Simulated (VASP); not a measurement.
## A VASP 6.6.1 single-point calculation on LaP

INCAR

```
LASPH = .TRUE.
SIGMA = 0.005
PREC = Accurate
EDIFF = 1E-7
ISMEAR = 0
IVDW = 20
LWAVE = .FALSE.
ENCUT = 520
LREAL = .FALSE.
METAGGA = RSCAN
NELM = 95
IBRION = -1
LCHARG = .FALSE.
ISIF = 2
NSW = 0
NBANDS = 15
```

KPOINTS

```
KPOINTS created by Atomic Simulation Environment
0
Gamma
8 8 8
0 0 0
```

POSCAR

```
La P
 1.0000000000000000
     0.0000000000000000    3.0374441022999998    3.0830057639000001
     3.0374441022999998    0.0000000000000000    3.0830057639000001
     3.0374441022999998    3.0374441022999998    0.0000000000000000
 La  P
   1   1
Cartesian
  0.0000000000000000  0.0000000000000000  0.0000000000000000
  3.0374441023000007  3.0374441023000007  3.0830057639000001
```

The recommended PBE PAW datasets give the neutral cell 16 valence electrons.

Command

```
mpirun -np 1 vasp_std
```

Standard output (part)

```
POSCAR found type information on POSCAR LaP
 POSCAR found :  2 types and       2 ions
|     EEEEEEE  RRRRRR   RRRRRR   OOOOOOO  RRRRRR      ###     ###     ###     |
|     E        R     R  R     R  O     O  R     R     ###     ###     ###     |
|     E        R     R  R     R  O     O  R     R     ###     ###     ###     |
|     EEEEE    RRRRRR   RRRRRR   O     O  RRRRRR       #       #       #      |
|     E        R    R   R    R   O     O  R    R      ###     ###     ###     |
|     EEEEEEE  R     R  R     R  OOOOOOO  R     R     ###     ###     ###     |
|     vdw_forces_TS: ERROR unsupported xc-functional:                         |
|      please   define parameter VDW_SR for this functional                   |
|       ---->  I REFUSE TO CONTINUE WITH THIS SICK JOB ... BYE!!! <----       |
```

VASP stopped before the first electronic step.

The run took about 0.9 s on one core of a shared host (Intel Xeon Platinum 8488C).
